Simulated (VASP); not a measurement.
```
CELL_PARAMETERS angstrom
      5.13042     0.00000     0.00000
      0.00000     3.32548     0.00000
      0.00000     0.00000     5.56808
ATOMIC_POSITIONS crystal
  Si 0.82089 0.75000 0.58258
  Si 0.17911 0.25000 0.41742
  Si 0.67911 0.25000 0.08258
  Si 0.32089 0.75000 0.91742
  Ni 0.50774 0.25000 0.68870
  Ni 0.49226 0.75000 0.31130
  Ni 0.99226 0.75000 0.18870
  Ni 0.00774 0.25000 0.81130
```

These are r2SCAN meta-GGA, VASP's PBE PAW potentials (set 64) (plane waves; VASP 6.6.1) values and carry that method's errors. Numerical set-up: 400 eV cut-off, 7×10×6 Γ-centred mesh, tetrahedra with Blöchl corrections, potentials Si Ni.

The cores are frozen, which limits the accuracy of field gradients.

**Question.** Give the principal components of the electric field gradient (V/Å²) and the asymmetry η at each nucleus.

**Answer.** 
```csv
atom,Vxx,Vyy,Vzz,η
Si1,-19.9,-0.2,20.1,0.98
Si2,-19.9,-0.2,20.1,0.98
Si3,-19.9,-0.2,20.1,0.98
Si4,-19.9,-0.2,20.1,0.98
Ni5,5.3,4.8,-10.1,0.06
Ni6,5.3,4.8,-10.1,0.06
Ni7,5.3,4.8,-10.1,0.06
Ni8,5.3,4.8,-10.1,0.06
```

The structure comes from a computed database's SiNi entry (Pnma). It was relaxed first. The run is not spin-polarised, so no magnetic state was tried.
